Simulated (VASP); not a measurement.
Output of a VASP run:

OSZICAR:
```
       N       E                     dE             d eps       ncg     rms          rms(c)
DAV:   1     0.323500392697E+03    0.32350E+03   -0.19118E+04  5360   0.147E+03
DAV:   2    -0.105654698378E+02   -0.33407E+03   -0.32332E+03  4946   0.406E+02
DAV:   3    -0.275142928587E+02   -0.16949E+02   -0.16350E+02  5968   0.100E+02
DAV:   4    -0.278795658102E+02   -0.36527E+00   -0.36427E+00  5291   0.143E+01
DAV:   5    -0.278868662712E+02   -0.73005E-02   -0.72993E-02  5714   0.233E+00    0.157E+01
DAV:   6    -0.287830869722E+02   -0.89622E+00   -0.29678E+01  5205   0.553E+01    0.169E+01
DAV:   7    -0.261881976066E+02    0.25949E+01   -0.11974E+01  5042   0.379E+01    0.582E+00
DAV:   8    -0.262100749371E+02   -0.21877E-01   -0.61992E-01  4949   0.438E+00    0.253E+00
DAV:   9    -0.261877583325E+02    0.22317E-01   -0.14429E-01  5158   0.355E+00    0.781E-01
DAV:  10    -0.261891301596E+02   -0.13718E-02   -0.92709E-03  5151   0.795E-01    0.473E-01
DAV:  11    -0.261891073346E+02    0.22825E-04   -0.67486E-04  5479   0.214E-01    0.234E-01
DAV:  12    -0.261891225668E+02   -0.15232E-04   -0.17528E-04  5483   0.114E-01    0.109E-01
DAV:  13    -0.261891265006E+02   -0.39338E-05   -0.47058E-05  5273   0.482E-02    0.514E-02
DAV:  14    -0.261891278595E+02   -0.13589E-05   -0.23419E-05  5169   0.432E-02    0.117E-02
DAV:  15    -0.261891270669E+02    0.79259E-06   -0.13260E-06  4973   0.104E-02    0.369E-03
DAV:  16    -0.261891266031E+02    0.46377E-06   -0.14968E-07  3124   0.312E-03    0.159E-03
DAV:  17    -0.261891265347E+02    0.68394E-07   -0.50225E-08  2534   0.155E-03
   1 F= -.27405997E+02 E0= -.27406770E+02  d E =-.274060E+02  mag=     5.4306
       N       E                     dE             d eps       ncg     rms          rms(c)
DAV:   1    -0.261894219250E+02   -0.29532E-03   -0.16297E-02  4945   0.994E-01    0.184E-01
DAV:   2    -0.261889705659E+02    0.45136E-03   -0.89584E-04  5498   0.302E-01    0.101E-01
DAV:   3    -0.261889075340E+02    0.63032E-04   -0.48956E-04  5229   0.245E-01    0.829E-02
DAV:   4    -0.261888533916E+02    0.54142E-04   -0.15758E-04  5274   0.125E-01    0.185E-02
DAV:   5    -0.261888521227E+02    0.12689E-05   -0.81616E-06  4999   0.210E-02    0.776E-03
DAV:   6    -0.261888525872E+02   -0.46453E-06   -0.95695E-07  5498   0.881E-03    0.366E-03
DAV:   7    -0.261888532899E+02   -0.70270E-06   -0.22186E-07  3633   0.412E-03    0.158E-03
DAV:   8    -0.261888534038E+02   -0.11392E-06   -0.24160E-08  2423   0.165E-03    0.438E-04
DAV:   9    -0.261888533856E+02    0.18230E-07   -0.63643E-09  2406   0.778E-04
   2 F= -.27406108E+02 E0= -.27406899E+02  d E =-.111516E-03  mag=     5.4301
       N       E                     dE             d eps       ncg     rms          rms(c)
DAV:   1    -0.261888940526E+02   -0.40649E-04   -0.83145E-03  4944   0.710E-01    0.131E-01
DAV:   2    -0.261886616010E+02    0.23245E-03   -0.45672E-04  5507   0.215E-01    0.716E-02
DAV:   3    -0.261886312844E+02    0.30317E-04   -0.25040E-04  5235   0.175E-01    0.592E-02
DAV:   4    -0.261886036195E+02    0.27665E-04   -0.80740E-05  5273   0.898E-02    0.132E-02
DAV:   5    -0.261886027040E+02    0.91552E-06   -0.41563E-06  5009   0.150E-02    0.548E-03
DAV:   6    -0.261886031575E+02   -0.45351E-06   -0.48426E-07  4738   0.628E-03    0.261E-03
DAV:   7    -0.261886036745E+02   -0.51695E-06   -0.11478E-07  2883   0.311E-03    0.113E-03
DAV:   8    -0.261886037523E+02   -0.77808E-07   -0.17437E-08  2409   0.134E-03
   3 F= -.27406134E+02 E0= -.27406932E+02  d E =-.137162E-03  mag=     5.4300
```

OUTCAR:
```
------------------------ aborting loop because EDIFF is reached ----------------------------------------
 Edisp (eV)   -1.21753
  FORCE on cell =-STRESS in cart. coord.  units (eV):
  Direction    XX          YY          ZZ          XY          YZ          ZX
  --------------------------------------------------------------------------------------
  Total       1.89165     1.89165     1.88806     0.00000    -0.00000     0.00000
  in kB      41.54247    41.54247    41.46369     0.00000    -0.00000     0.00000
  external pressure =       41.52 kB  Pullay stress =        0.00 kB
  volume of cell :       72.96
      direct lattice vectors                 reciprocal lattice vectors
     1.979640694 -3.428838345  0.000000000     0.252571086 -0.145821981 -0.000000000
     1.979640694  3.428838345  0.000000000     0.252571086  0.145821981  0.000000000
     0.000000000 -0.000000000  5.373972331    -0.000000000  0.000000000  0.186082089
 POSITION                                       TOTAL-FORCE (eV/Angst)
 -----------------------------------------------------------------------------------
      0.00000     -0.00000      2.68699         0.000000      0.000000      0.000000
      0.00000      0.00000      0.00000         0.000000      0.000000      0.000000
      1.97964      1.14295      1.34349        -0.000000     -0.000000      0.000000
      1.97964     -1.14295      4.03048        -0.000000      0.000000     -0.000000
 -----------------------------------------------------------------------------------
    total drift:                               -0.000000      0.000000      0.000000
  FREE ENERGIE OF THE ION-ELECTRON SYSTEM (eV)
  ---------------------------------------------------
  free  energy   TOTEN  =       -27.4061340699 eV

  energy  without entropy=      -27.4085290894  energy(sigma->0) =      -27.40693241

 total charge

# of ion       s       p       d       tot
------------------------------------------
    1        0.305   6.277   5.167  11.750
    2        0.305   6.277   5.167  11.750
    3        1.116   1.333   0.069   2.519
    4        1.116   1.333   0.069   2.519
--------------------------------------------------
tot          2.843  15.222  10.472  28.536

 magnetization (x)

# of ion       s       p       d       tot
------------------------------------------
    1        0.028   0.029   2.695   2.752
    2        0.028   0.029   2.695   2.752
    3       -0.008  -0.108   0.006  -0.110
    4       -0.008  -0.108   0.006  -0.110
--------------------------------------------------
tot          0.041  -0.158   5.402   5.285

 reached required accuracy - stopping structural energy minimisation
```
(Selected blocks of OUTCAR.)

**POSCAR**
```
MnSb
1
    1.9777487423    -3.4255613814     0.0000000000
    1.9777487423     3.4255613814     0.0000000000
    0.0000000000     0.0000000000     5.3842589473
Mn Sb
2 2
Direct
  0.0000000000   0.0000000000   0.5000000000
  0.0000000000   0.0000000000   0.0000000000
  0.3333330000   0.6666670000   0.2500000000
  0.6666670000   0.3333330000   0.7500000000
```

### Question
Write an INCAR and KPOINTS that could have produced this output.

### Answer
Several could match; the one computed here: the input of the run itself, PBE GGA with D3 dispersion (zero damping), plane waves, VASP's PBE PAW potentials (set 64).

### INCAR
```
! general
SYSTEM =MnSb
PREC   =Accurate
ENCUT  =520   ! plane-wave cut-off (eV)
LREAL  =.FALSE.   ! projection in real space or not
LASPH  =.TRUE.   ! aspherical one-centre terms

! electronic loop
EDIFF  =1E-7   ! SCF stop (eV)
NELM   =100   ! most electronic steps
ALGO   =Normal
LMAXMIX=4

! smearing
ISMEAR =1
SIGMA  =0.1   ! width (eV)

! functional
GGA    =PE   ! PBE
IVDW   =11   ! D3, zero damping

! spin
ISPIN  =2   ! spin-polarised
MAGMOM =2*3.0 2*-0.1

! ions
IBRION =2   ! conjugate gradients
NSW    =30   ! most ionic steps
ISIF   =4   ! ions and shape, fixed volume
EDIFFG =-0.01   ! ionic stop

! output
LWAVE  =.FALSE.
LCHARG =.FALSE.
LORBIT =10
```

KPOINTS:
```
Automatic mesh
0
Gamma
9 9 6
0 0 0
```

POTCAR, in this order: Mn_pv Sb (PBE.64 set). Program: vasp_std.

The compound is MnSb in the NiAs type structure. This cell is one point of a volume scan, at 0.94 of the reference volume. Symmetry was kept, so distortions that lower it aren't found.
